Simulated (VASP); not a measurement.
## TaS2 (space group P6_3/mmc): computed properties

These are SCAN meta-GGA, VASP's PBE PAW potentials (set 64) (plane waves; VASP) values and carry that method's errors.

```json
{
 "space_group": "P6_3/mmc (194)",
 "cell": "a = b = 3.3202 Å, c = 12.6018 Å, α = β = 90.00°, γ = 120.00°",
 "volume_per_atom": "20.05 Å³/atom",
 "band gap (over mesh and band path)": "none (metal, semimetal or under 0.01 eV)",
 "density": "6.76 g/cm³"
}
```

```cif
data_S4Ta2
_chemical_formula_sum 'Ta2 S4'
_space_group_name_H-M_alt 'P 1'
_space_group_IT_number 1
_cell_length_a 3.32024
_cell_length_b 3.32024
_cell_length_c 12.60175
_cell_angle_alpha 90.000
_cell_angle_beta 90.000
_cell_angle_gamma 120.000
loop_
_space_group_symop_operation_xyz
  'x, y, z'
loop_
_atom_site_label
_atom_site_type_symbol
_atom_site_fract_x
_atom_site_fract_y
_atom_site_fract_z
_atom_site_occupancy
Ta1 Ta 0.00000 0.00000 0.25000 1
Ta2 Ta 0.00000 0.00000 0.75000 1
S1 S 0.33333 0.66667 0.12725 1
S2 S 0.66667 0.33333 0.62725 1
S3 S 0.33333 0.66667 0.37275 1
S4 S 0.66667 0.33333 0.87275 1
```

Unless said otherwise, spin-orbit coupling is left out, though it shifts the bands of the heavy elements here.

The structure comes from a measured TaS2 entry (P6_3/mmc) of the Crystallography Open Database, whose conditions weren't checked. It was relaxed first. Symmetry was kept, so distortions that lower it aren't found.
